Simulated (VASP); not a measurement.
# SiRh in VASP: single point with PBE

Aim: the single point of SiRh with PBE.

All numbers are computed with VASP 6.6.1; they aren't measurements. Logs are shortened: lines on timing, memory, paths and dates and some standing lists are left out, and cuts for length are marked.

**1. The structure**

The cell holds a slab with vacuum, 8 atoms: a = 4.570 Å, b = 7.245 Å, c = 11.731 Å, α = 90.00°, β = 90.00°, γ = 106.65°.

The cell was built by a generator and needn't be a form met in nature.

**2. Single point, PBE**

INCAR reads:

```
SYSTEM = SiRh
ALGO = Fast ; EDIFF = 1E-6
ENCUT = 520 ; GGA = PE
ISIF = 2 ; ISMEAR = -1
LASPH = .True. ; LCHARG = .False.
LREAL = .False. ; LWAVE = .False.
NBANDS = 48 ; NELM = 100
PREC = Accurate ; SIGMA = 0.1
```

KPOINTS reads:

```
Automatic mesh
0
Gamma
  4 3 1
  0.5 0 0
```

POSCAR reads:

```
SiRh
1.0
    4.5695360000      0.0000000000      0.0000000000
   -2.0759980000      6.9414730000      0.0000000000
    0.0000000000      0.0000000000     11.7306010000
Rh Si
4 4
Direct
    0.3673300000      0.2692330000      0.2322030000
    0.4238280000      0.8777860000      0.1745480000
    0.9807570000      0.5080750000      0.2615890000
    0.7152160000      0.4462000000      0.0274800000
    0.2678950000      0.5399740000      0.0922080000
    0.3215810000      0.1544220000      0.0327650000
    0.8768660000      0.7700770000      0.1107720000
    0.8304130000      0.1676190000      0.1743370000
```

Potentials or basis: VASP PAW PBE potentials, release 64 (Rh_pv, Si).

Run with:

```sh
$ cat potpaw_PBE.64/Rh_pv/POTCAR potpaw_PBE.64/Si/POTCAR > POTCAR
$ mpirun -np 1 vasp_std > vasp.out
```

OUTCAR:

```text
SYSTEM = SiRh
   EDIFF = 1E-6
   ENCUT = 520
   GGA = PE
   ISIF = 2
   ISMEAR = -1
   LASPH = .True.
   LREAL = .False.
   NELM = 100
   PREC = Accurate

 ion  position               nearest neighbor table
   1  0.367  0.269  0.232-   8 2.45   6 2.47   8 2.52   5 2.69   3 2.83   3 2.86   4 2.96   2 3.00

   2  0.424  0.878  0.175-   8 2.37   7 2.51   7 2.53   5 2.54   6 2.75   1 3.00   3 3.03
   3  0.981  0.508  0.262-   5 2.36   8 2.58   7 2.73   1 2.83   1 2.86   4 2.98   2 3.03
   4  0.715  0.446  0.027-   6 2.35   5 2.45   7 2.45   5 2.54   8 2.82   1 2.96   3 2.98
   5  0.268  0.540  0.092-   3 2.36   4 2.45   2 2.54   4 2.54   1 2.69   7 2.78   7 2.81   6 2.96
                             8 3.02
   6  0.322  0.154  0.033-   4 2.35   1 2.47   2 2.75   8 2.82   8 2.84   5 2.96   7 3.08
   7  0.877  0.770  0.111-   4 2.45   2 2.51   2 2.53   3 2.73   5 2.78   5 2.81   8 3.04   6 3.08

   8  0.830  0.168  0.174-   2 2.37   1 2.45   1 2.52   3 2.58   6 2.82   4 2.82   6 2.84   5 3.02
                             7 3.04

  LATTYP: Found a simple monoclinic cell.
 ALAT       =     4.5695360000
 B/A-ratio  =     2.5671317613
 C/A-ratio  =     1.5855573875
 COS(beta)  =    -0.2865318225

  Lattice vectors:

 A1 = (   4.5695360000,   0.0000000000,   0.0000000000)
 A2 = (   0.0000000000,   0.0000000000, -11.7306010000)
 A3 = (  -2.0759980000,   6.9414730000,   0.0000000000)

Analysis of symmetry for initial positions (statically):
=====================================================================
 Subroutine PRICEL returns:
 Original cell was already a primitive cell.

 Routine SETGRP: Setting up the symmetry group for a
 simple monoclinic supercell.

 Subroutine GETGRP returns: Found  1 space group operations
 (whereof  1 operations were pure point group operations)
 out of a pool of  4 trial point group operations.

The static configuration has the point symmetry C_1 .

Analysis of symmetry for dynamics (positions and initial velocities):
=====================================================================
 Subroutine PRICEL returns:
 Original cell was already a primitive cell.

 Routine SETGRP: Setting up the symmetry group for a
 simple monoclinic supercell.

 Subroutine GETGRP returns: Found  1 space group operations
 (whereof  1 operations were pure point group operations)
 out of a pool of  4 trial point group operations.

The dynamic configuration has the point symmetry C_1 .

 Subroutine INISYM returns: Found  1 space group operations
 (whereof  1 operations are pure point group operations),
 and found     1 'primitive' translations

----------------------------------------------------------------------------------------

                                     Primitive cell

  volume of cell :     372.0866

  direct lattice vectors                    reciprocal lattice vectors
     4.569536000  0.000000000  0.000000000     0.218840600  0.065449026  0.000000000
    -2.075998000  6.941473000  0.000000000     0.000000000  0.144061642  0.000000000
     0.000000000  0.000000000 11.730601000     0.000000000  0.000000000  0.085247124

  length of vectors
     4.569536000  7.245261562 11.730601000     0.228418001  0.144061642  0.085247124

  position of ions in fractional coordinates (direct lattice)
     0.367330000  0.269233000  0.232203000
     0.423828000  0.877786000  0.174548000
     0.980757000  0.508075000  0.261589000
     0.715216000  0.446200000  0.027480000
     0.267895000  0.539974000  0.092208000
     0.321581000  0.154422000  0.032765000
     0.876866000  0.770077000  0.110772000
     0.830413000  0.167619000  0.174337000

  ion indices of the primitive-cell ions
   primitive index   ion index
                 1           1
                 2           2
                 3           3
                 4           4
                 5           5
                 6           6
                 7           7
                 8           8

----------------------------------------------------------------------------------------

 KPOINTS: Automatic mesh

Automatic generation of k-mesh.
 Grid dimensions read from file:
 generate k-points for:    4    3    1

 Generating k-lattice:

  Cartesian coordinates                     Fractional coordinates (reciprocal lattice)
     0.054710150  0.016362257  0.000000000     0.250000000  0.000000000  0.000000000
     0.000000000  0.048020547  0.000000000     0.000000000  0.333333333  0.000000000
     0.000000000  0.000000000  0.085247124     0.000000000  0.000000000  1.000000000

  Length of vectors
     0.057104500  0.048020547  0.085247124

  Shift w.r.t. Gamma in fractional coordinates (k-lattice)
     0.500000000  0.000000000  0.000000000

 Subroutine IBZKPT returns following result:
 ===========================================

 Found      6 irreducible k-points:

 Following reciprocal coordinates:
            Coordinates               Weight
  0.125000  0.000000  0.000000      2.000000
  0.375000  0.000000  0.000000      2.000000
  0.125000  0.333333  0.000000      2.000000
  0.375000  0.333333  0.000000      2.000000
 -0.375000  0.333333  0.000000      2.000000
 -0.125000  0.333333  0.000000      2.000000
   k-points           NKPTS =      6   k-points in BZ     NKDIM =      6   number of bands    NBANDS=     48
   number of dos      NEDOS =    301   number of ions     NIONS =      8
   total plane-waves  NPLWV = 174960
   dimension x,y,z NGX =    36 NGY =   54 NGZ =   90
   dimension x,y,z NGXF=    72 NGYF=  108 NGZF=  180
   ions per type =               4   4
   NGX,Y,Z   is equivalent  to a cutoff of  13.10, 12.39, 12.75 a.u.
   NGXF,Y,Z  is equivalent  to a cutoff of  26.19, 24.78, 25.51 a.u.
 SYSTEM =  SiRh
   PREC   = accura    normal or accurate (medium, high low for compatibility)
   ISTART =      0    job   : 0-new  1-cont  2-samecut
   ICHARG =      2    charge: 1-file 2-atom 10-const
   ISPIN  =      1    spin polarized calculation?
   LNONCOLLINEAR =      F non collinear calculations
   LSORBIT =      F    spin-orbit coupling
   LASPH  =      T    aspherical Exc in radial PAW
   ENCUT  =  520.0 eV  38.22 Ry    6.18 a.u.   8.50 13.47 21.81*2*pi/ulx,y,z
   NELM   =    100;   NELMIN=  2; NELMDL= -5     # of ELM steps
   EDIFF  = 0.1E-05   stopping-criterion for ELM
   LREAL  =      F    real-space projection
   EDIFFG = 0.1E-04   stopping-criterion for IOM
   NSW    =      0    number of steps for IOM
   IBRION =     -1    ionic relax: 0-MD 1-quasi-New 2-CG
   NFREE  =      0    steps in history (QN), initial steepest desc. (CG)
   ISIF   =      2    stress and relaxation
   ISYM   =      2    0-nonsym 1-usesym 2-fastsym
   POTIM  = 0.5000    time-step for ionic-motion
   TEBEG  =    0.0;   TEEND  =   0.0 temperature during run
   PSTRESS=    0.0 pullay stress
   NELECT =      76.0000    total number of electrons
   NUPDOWN=      -1.0000    fix difference up-down
   EMIN   =  10.00;   EMAX   =-10.00  energy-range for DOS
   EFERMI =   0.00;   METHOD = LEGACY
   ISMEAR =    -1;   SIGMA  =   0.10  broadening in eV -4-tet -1-fermi 0-gaus
   EFERMI_NEDOS =   21; number of points for ismear=-14 and -15
   IALGO  =     68    algorithm
   IMIX   =      4    mixing-type and parameters
     AMIX     =   0.40;   BMIX     =  1.00
     AMIX_MAG =   1.60;   BMIX_MAG =  1.00
  volume/ion in A,a.u.               =      46.51       313.87
  Fermi-wavevector in a.u.,A,eV,Ry     =   0.964121  1.821924 12.647003  0.929529
  Thomas-Fermi vector in A             =   2.093725
   LORBIT       =      0    0 simple, 1 ext, 2 COOP (PROOUT), +10 PAW based schemes
   GGA     = PE    functional components
   LHFCALC =     F    Hartree Fock is set to
   AEXX    =    0.0000 exact exchange contribution
   IVDW    =     0    specifies the selected vdW correction
   LEPSILON=     F    determine dielectric tensor
   LRPA    =     F    only Hartree local field effects (RPA)
 non-spin polarized calculation
 RMM-DIIS sequential band-by-band and
  energy-cutoff  :      520.00
  volume of cell :      372.09
 maximum number of plane-waves:     10049
 NGX is ok and might be reduce to    36
   NGX = 17   NGY = 27   NGZ = 43

 number of electron      75.9999999 magnetization

 Free energy of the ion-electron system (eV)
  ---------------------------------------------------
  ext. energy  EPLUGINS =         0.00000000
  ---------------------------------------------------
  free energy    TOTEN  =       -47.77329480 eV

  energy without entropy =      -47.49291294  energy(sigma->0) =      -47.63310387

 E-fermi :   0.0225     XC(G=0):  -5.4465

 val. band max:        0.0204047302   @ k =  -0.3750   0.3333   0.0000
 cond. band min:       0.1010745170   @ k =   0.3750   0.0000   0.0000
 fundamental gap:      0.0806697869
 Fermi energy:         0.0225031508

 k-point     1 :       0.1250    0.0000    0.0000
  band No.  band energies     occupation
      1     -46.1427      2.00000
      2     -46.0498      2.00000
      3     -46.0118      2.00000
      4     -45.9221      2.00000
      5     -45.8834      2.00000
      6     -45.8026      2.00000
[... 40 lines left out ...]
     47       3.9970      0.00000
     48       4.5521      0.00000

 k-point     2 :       0.3750    0.0000    0.0000
  band No.  band energies     occupation
      1     -46.1428      2.00000
      2     -46.0498      2.00000
      3     -46.0123      2.00000
      4     -45.9227      2.00000
      5     -45.8843      2.00000
      6     -45.8027      2.00000
[... 40 lines left out ...]
     47       4.1002      0.00000
     48       4.5387      0.00000

 k-point     3 :       0.1250    0.3333    0.0000
  band No.  band energies     occupation
      1     -46.1427      2.00000
      2     -46.0497      2.00000
      3     -46.0118      2.00000
      4     -45.9221      2.00000
      5     -45.8839      2.00000
      6     -45.8021      2.00000
[... 40 lines left out ...]
     47       3.6096      0.00000
     48       4.5135      0.00000

 k-point     4 :       0.3750    0.3333    0.0000
  band No.  band energies     occupation
      1     -46.1428      2.00000
      2     -46.0499      2.00000
      3     -46.0123      2.00000
      4     -45.9223      2.00000
      5     -45.8842      2.00000
      6     -45.8028      2.00000
[... 40 lines left out ...]
     47       3.9444      0.00000
     48       4.2694      0.00000

 k-point     5 :      -0.3750    0.3333    0.0000
  band No.  band energies     occupation
      1     -46.1428      2.00000
      2     -46.0501      2.00000
      3     -46.0123      2.00000
      4     -45.9221      2.00000
      5     -45.8838      2.00000
      6     -45.8032      2.00000
[... 40 lines left out ...]
     47       3.9423      0.00000
     48       4.2960      0.00000

 k-point     6 :      -0.1250    0.3333    0.0000
  band No.  band energies     occupation
      1     -46.1427      2.00000
      2     -46.0498      2.00000
      3     -46.0118      2.00000
      4     -45.9219      2.00000
      5     -45.8836      2.00000
      6     -45.8025      2.00000
[... 40 lines left out ...]
     47       3.7209      0.00000
     48       4.0840      0.00000

------------------------ aborting loop because EDIFF is reached ----------------------------------------

  FORCE on cell =-STRESS in cart. coord.  units (eV):
  Direction    XX          YY          ZZ          XY          YZ          ZX
  --------------------------------------------------------------------------------------
  -------------------------------------------------------------------------------------
  Total      -14.2366528    -12.1903805     -7.8471407      1.5650784      0.8608937     -1.0031573
  in kB      -61.3019755    -52.4908781    -33.7892085      6.7391121      3.7069445     -4.3195213
  external PRESSURE =     -49.1940207 kB  Pullay stress =       0.0000000 kB

 VOLUME and BASIS-vectors are now :
 -----------------------------------------------------------------------------
  energy-cutoff  :      520.00
  volume of cell :      372.09
      direct lattice vectors                 reciprocal lattice vectors
     4.569536000  0.000000000  0.000000000     0.218840600  0.065449026  0.000000000
    -2.075998000  6.941473000  0.000000000     0.000000000  0.144061642  0.000000000
     0.000000000  0.000000000 11.730601000     0.000000000  0.000000000  0.085247124

 POSITION                                       TOTAL-FORCE (eV/Angst)
 -----------------------------------------------------------------------------------
      1.11960      1.86887      2.72388        -0.402291     -0.067522     -1.527268
      0.11442      6.09313      2.04755         0.077292     -0.187515     -1.080247
      3.42684      3.52679      3.06860        -0.024869      0.055277     -1.643321
      2.34189      3.09729      0.32236         0.391690      0.223877      0.854517
      0.10317      3.74821      1.08166         0.257251     -0.067588      0.676156
      1.14890      1.07192      0.38435        -0.029032     -0.606374      1.343271
      2.40819      5.34547      1.29942        -0.230846     -0.221750      0.988830
      3.44663      1.16352      2.04508        -0.039196      0.871596      0.388062
 -----------------------------------------------------------------------------------
    total drift:                                0.000242     -0.000030     -0.000123

  FREE ENERGIE OF THE ION-ELECTRON SYSTEM (eV)
  ---------------------------------------------------
  free  energy   TOTEN  =       -47.7732948012 eV

  energy  without entropy=      -47.4929129405  energy(sigma->0) =      -47.63310387
```

Run time: 2.1 min. Hardware: 1 thread of AMD EPYC 9R45 (Zen 5), shared host; peak memory 0.41 GiB.

Results:

* Free energy: -47.7733 eV
* Largest force: 1.644 eV/Å
* Band gap on the k mesh: none (metal or under the smearing width)

Forces on the atoms (eV/Å):
```
Rh  -0.402 -0.068 -1.527
Rh   0.077 -0.188 -1.080
Rh  -0.025  0.055 -1.643
Rh   0.392  0.224  0.855
Si   0.257 -0.068  0.676
Si  -0.029 -0.606  1.343
Si  -0.231 -0.222  0.989
Si  -0.039  0.872  0.388
```
